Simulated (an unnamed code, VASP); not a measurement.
# NiS (NiAs prototype): VASP beside the unnamed code, part 2 of 2

Wanted: the spread between two codes on one cell, functional and k mesh. The start cell is built, not measured: As first built, before any earlier steps moved the atoms or strained the cell (in the runner's words): NiAs prototype, lattice guessed from radii. The cell is taken from a series of runs on this material, whose earlier steps may have relaxed, scaled, displaced or heated it; both programs get it as it stands.

VASP 6.6.1 and the unnamed code.

So far: Starting point; the unnamed code: single point, HSE06.

### 3. VASP: single point, HSE06

Level of this step: HSE06, spin-polarised from an antiferromagnetic start; plane waves and PAW (Ni, S) (VASP).

The same cell, functional, mesh and smearing now go to VASP, with its own data sets.

Lines of VASP's logs that name or quote its potential files are left out.

The run reads the wave functions of an earlier VASP run, which isn't shown here.

INCAR

```
SYSTEM = NiS
PREC = Accurate
ENCUT = 400
EDIFF = 1E-06
NELM = 100
ISMEAR = -1
SIGMA = 0.05
LREAL = .FALSE.
ALGO = Normal
LHFCALC = .TRUE.
AEXX = 0.25
GGA = PE
HFSCREEN = 0.208
LASPH = .TRUE.
NBANDS = 24
ISPIN = 2
MAGMOM = 1.51 -1.51 -0 -0
LMAXMIX = 4
PRECFOCK = Fast
LORBIT = 11
LWAVE = .FALSE.
LCHARG = .FALSE.
KPAR = 16
ISIF = 2
```

POSCAR

```
NiS
1.0
    3.5466696220      0.0000000000      0.0000000000
   -1.7733348110      3.0715059920      0.0000000000
    0.0000000000      0.0000000000      5.6623510280
Ni S
2 2
Direct
    0.0000000000      0.0000000000      0.0000000000
    0.0000000000      0.0000000000      0.5000000000
    0.3333333330      0.6666666670      0.2500000000
    0.6666666670      0.3333333330      0.7500000000
```

KPOINTS

```
Automatic mesh
0
Gamma
7 7 4
0 0 0
```

PAW data sets: Ni and S (PBE family, release 64).

Run with:

```console
mpirun -np 16 vasp_std
```

Numbers of over 12 decimals in the logs are rounded to 6 here.

Log:

```text
[banner, memory and clock lines left out]
running   16 mpi-ranks, on    1 nodes
 distrk:  each k-point on    1 cores,   16 groups
 distr:  one band on    1 cores,    1 groups

 POSCAR found type information on POSCAR NiS
 POSCAR found :  2 types and       4 ions
|                                                                             |
|           W    W    AA    RRRRR   N    N  II  N    N   GGGG   !!!           |
|           W    W   A  A   R    R  NN   N  II  NN   N  G    G  !!!           |
|           W    W  A    A  R    R  N N  N  II  N N  N  G       !!!           |
|           W WW W  AAAAAA  RRRRR   N  N N  II  N  N N  G  GGG   !            |
|           WW  WW  A    A  R   R   N   NN  II  N   NN  G    G                |
|           W    W  A    A  R    R  N    N  II  N    N   GGGG   !!!           |
|                                                                             |
|     For optimal performance we recommend to set                             |
|       NCORE = 2 up to number-of-cores-per-socket                            |
|     NCORE specifies how many cores store one orbital (NPAR=cpu/NCORE).      |
|     This setting can greatly improve the performance of VASP for DFT.       |
|     The default, NCORE=1 might be grossly inefficient on modern             |
|     multi-core architectures or massively parallel machines. Do your        |
|     Unfortunately you need to use the default for GW and RPA                |
|     calculations (for HF NCORE is supported but not extensively tested      |
|     yet).                                                                   |
|                                                                             |

 LDA part: xc-table for (Slater+PW92), standard interpolation
 found WAVECAR, reading the header
 POSCAR, INCAR and KPOINTS ok, starting setup
 FFT: planning ... GRIDC
 FFT: planning ... GRID_SOFT
 FFT: planning ... GRID
 reading WAVECAR
 the WAVECAR file was read successfully
 initial charge from wavefunction
 entering main loop
       N       E                     dE             d eps       ncg     rms          rms(c)
DAV:   1    -0.251970882226E+02   -0.25197E+02   -0.60371E-01  3144   0.340E+01    0.544E+00
DAV:   2    -0.260855025988E+02   -0.88841E+00   -0.81419E-01  2960   0.228E+01    0.448E+00
DAV:   3    -0.261740137784E+02   -0.88511E-01   -0.53521E-01  3160   0.205E+01    0.431E+00
DAV:   4    -0.261967233316E+02   -0.22710E-01   -0.35435E-01  3240   0.487E+00    0.284E+00
DAV:   5    -0.261957883855E+02    0.93495E-03   -0.42683E-02  2664   0.364E+00    0.146E+00
DAV:   6    -0.261949150611E+02    0.87332E-03   -0.16119E-03  3288   0.568E-01    0.895E-01
DAV:   7    -0.261941856116E+02    0.72945E-03   -0.34747E-04  3240   0.498E-01    0.539E-01
DAV:   8    -0.261939908860E+02    0.19473E-03   -0.25874E-04  3016   0.201E-01    0.298E-01
DAV:   9    -0.261939195728E+02    0.71313E-04   -0.79560E-05  3480   0.149E-01    0.159E-01
DAV:  10    -0.261938978753E+02    0.21698E-04   -0.16451E-05  3128   0.461E-02    0.956E-02
DAV:  11    -0.261938909142E+02    0.69611E-05   -0.34461E-06  2584   0.229E-02    0.559E-02
DAV:  12    -0.261938888884E+02    0.20258E-05   -0.19577E-06  1608   0.242E-02    0.314E-02
DAV:  13    -0.261938884055E+02    0.48291E-06   -0.71212E-07  1456   0.115E-02
   1 F= -.26193888E+02 E0= -.26193888E+02  d E =-.635760E-10  mag=     0.0000
```

OUTCAR, selected parts (step 3):

```text
ion  position               nearest neighbor table
   1  0.000  0.000  0.000-   3 2.49   4 2.49   4 2.49   3 2.49   4 2.49   3 2.49   2 2.83   2 2.83

  LATTYP: Found a hexagonal cell.
 ALAT       =     3.5466696220
 C/A-ratio  =     1.5965262152

 Subroutine GETGRP returns: Found 24 space group operations
 (whereof 12 operations were pure point group operations)

The static configuration has the point symmetry D_3d.
 The point group associated with its full space group is D_6h.

 Found     24 irreducible k-points:

   k-points           NKPTS =     24   k-points in BZ     NKDIM =    196   number of bands    NBANDS=     24

   dimension x,y,z NGX =    24 NGY =   24 NGZ =   40
   dimension x,y,z NGXF=    48 NGYF=   48 NGZF=   80

   ENCUT  =  400.0 eV  29.40 Ry    5.42 a.u.   5.78  5.78  9.23*2*pi/ulx,y,z

   NELECT =      32.0000    total number of electrons

 k-points in reciprocal lattice and weights: Automatic mesh
   0.00000000  0.00000000  0.00000000       0.005
   0.14285714  0.00000000  0.00000000       0.031
   0.28571429  0.00000000  0.00000000       0.031
   0.42857143  0.00000000  0.00000000       0.031
   0.14285714  0.14285714  0.00000000       0.031
   0.28571429  0.14285714  0.00000000       0.061
   0.42857143  0.14285714  0.00000000       0.031
   0.28571429  0.28571429  0.00000000       0.031
   0.00000000  0.00000000  0.25000000       0.010
[...]
0.42857143  0.14285714  0.50000000       0.031
   0.28571429  0.28571429  0.50000000       0.031

  exchange ACFDT corr.  =         0.00000000  see jH, gK, PRB 81, 115126

 average (electrostatic) potential at core
       1 -79.0881       2 -79.0881       3 -81.0483       4 -81.0483

 E-fermi :   6.9495

 spin component 1
 k-point     1 :       0.0000    0.0000    0.0000
  band No.  band energies     occupation
    ...
     12       4.4250      1.00000
     13       4.4250      1.00000
     14       5.2782      1.00000
     15       5.2782      1.00000
     16       5.6456      1.00000
     17       8.9839      0.00000
     18       8.9839      0.00000
     19      10.6989      0.00000
     20      11.1790      0.00000
     21      14.4793      0.00000
    ...

 k-point     2 :       0.1429    0.0000    0.0000
  band No.  band energies     occupation
    ...
     12       3.8003      1.00000
     13       4.1517      1.00000
     14       4.2691      1.00000
     15       5.0630      1.00000
     16       5.7210      1.00000
     17       8.6428      0.00000
     18       8.9925      0.00000
     19      11.8645      0.00000
     20      12.2853      0.00000
     21      14.1325      0.00000
    ...

 k-point     3 :       0.2857    0.0000    0.0000
  band No.  band energies     occupation
    ...
     12       2.9691      1.00000
     13       3.3856      1.00000
     14       3.8261      1.00000
     15       4.6983      1.00000
     16       5.2122      1.00000
     17       8.7600      0.00000
     18       9.0934      0.00000
     19      12.1199      0.00000
     20      12.5424      0.00000
     21      12.7394      0.00000
    ...

 k-point     4 :       0.4286    0.0000    0.0000
  band No.  band energies     occupation
    ...
     12       2.6801      1.00000
     13       3.1444      1.00000
     14       3.3003      1.00000
     15       4.5348      1.00000
     16       4.6016      1.00000
     17       8.5763      0.00000
     18       9.2064      0.00000
     19      11.7368      0.00000
     20      11.8738      0.00000
     21      12.0418      0.00000
    ...

 k-point     5 :       0.1429    0.1429    0.0000
  band No.  band energies     occupation
    ...
     12       3.2229      1.00000
     13       3.4351      1.00000
     14       3.9625      1.00000
     15       4.3985      1.00000
     16       5.7129      1.00000
     17       8.5495      0.00000
     18       8.9394      0.00000
     19      12.9244      0.00000
     20      13.1487      0.00000
     21      13.6240      0.00000
    ...

 k-point     6 :       0.2857    0.1429    0.0000
  band No.  band energies     occupation
    ...
     12       2.7914      1.00000
     13       3.2239      1.00000
     14       3.4640      1.00000
     15       4.0243      1.00000
     16       5.1355      1.00000
     17       8.4072      0.00000
     18       8.9368      0.00000
     19      11.2054      0.00000
     20      12.9533      0.00000
     21      13.6140      0.00000
    ...

  Total       -2.2422962     -2.2422962     -2.3642393      0.0000000      0.0000000     -0.0000000
  in kB      -58.2417837    -58.2417838    -61.4091566      0.0000000      0.0000000     -0.0000000
  external PRESSURE =     -59.2975747 kB  Pullay stress =       0.0000000 kB

  energy-cutoff  :      400.00
  volume of cell :       61.68
      direct lattice vectors                 reciprocal lattice vectors
     3.546669622  0.000000000  0.000000000     0.281954652  0.162786594  0.000000000
    -1.773334811  3.071505992  0.000000000     0.000000000  0.325573189  0.000000000
     0.000000000  0.000000000  5.662351028     0.000000000  0.000000000  0.176605088

 POSITION                                       TOTAL-FORCE (eV/Angst)
 -----------------------------------------------------------------------------------
      0.00000      0.00000      0.00000        -0.000000      0.000000      0.000000
      0.00000      0.00000      2.83118         0.000000      0.000000      0.000000
     -0.00000      2.04767      1.41559        -0.000000     -0.000000      0.000000
      1.77333      1.02384      4.24676        -0.000000      0.000000     -0.000000
 -----------------------------------------------------------------------------------
    total drift:                               -0.000011     -0.000001     -0.000038

  FREE ENERGIE OF THE ION-ELECTRON SYSTEM (eV)
  ---------------------------------------------------
  free  energy   TOTEN  =       -26.1938884055 eV

  energy  without entropy=      -26.1938884055  energy(sigma->0) =      -26.19388841

 total charge
# of ion       s       p       d       tot
------------------------------------------
    1        0.331   0.372   8.158   8.861
    2        0.331   0.372   8.158   8.861
    3        1.320   2.410   0.000   3.730
    4        1.320   2.410   0.000   3.730
--------------------------------------------------
tot          3.303   5.563  16.316  25.183

 magnetization (x)
# of ion       s       p       d       tot
------------------------------------------
    1       -0.009  -0.019   1.491   1.462
    2        0.009   0.019  -1.491  -1.462
    3        0.000   0.000   0.000   0.000
    4        0.000   0.000   0.000   0.000
--------------------------------------------------
tot          0.000  -0.000   0.000   0.000

[... 1 further part left out ...]
```

The run ends at a pressure of -5.93 GPa.

### 4. Side by side

Known differences besides the potentials themselves: exact exchange at q = 0 is treated differently, which shows on coarse meshes; VASP keeps PBE cores, the unnamed code makes them for the functional; the data sets hold 48 valence electrons in the unnamed code (on its default PAW (the set named soft_2) files) and 32 in VASP; the cutoff is 420 eV in the unnamed code and 400 eV in VASP; VASP takes a coarser grid for exact exchange (PRECFOCK = Fast); site moments are counted in spheres of each program's own size. Total energies have different zeros and are not compared.

The two programs side by side:

```
              quantity  unnamed  VASP  difference
gap on the k mesh (eV)   2.278  2.206      +0.072
    moment on Ni1 (μB)    1.51   1.46       +0.05
    moment on Ni2 (μB)   -1.51  -1.46       -0.05
```

A gap on the mesh is an upper bound, since the band edges may lie between its points.

### 5. Outcome

```
difference in gap on the k mesh (single point, HSE06) : 0.072 eV
```

What this shows: The difference in gap on the k mesh is 0.072 eV (single point, HSE06), within the 0.08 eV picked in this series as the mark of a large difference. The data sets hold unlike numbers of valence electrons (48 in the unnamed code and 32 in VASP), so part of the differences may come from the potentials. How closely two codes agree says nothing of how well the functional describes the real material.

[Lines on the potential files, build, host, timing and source positions are cut from VASP's logs without a mark.]

[Logs are printed without paths, hosts, clocks, repeated set-up lines and the standing remarks that a program may print on its own settings, such as how far it seeks lower states.]

[Hosts, paths, dates, database ids (printed as entryN), source tags and the programs' standing remarks are cut or masked in the printed files.]

[VASP runs that did not converge can be left out without a line of their own.]
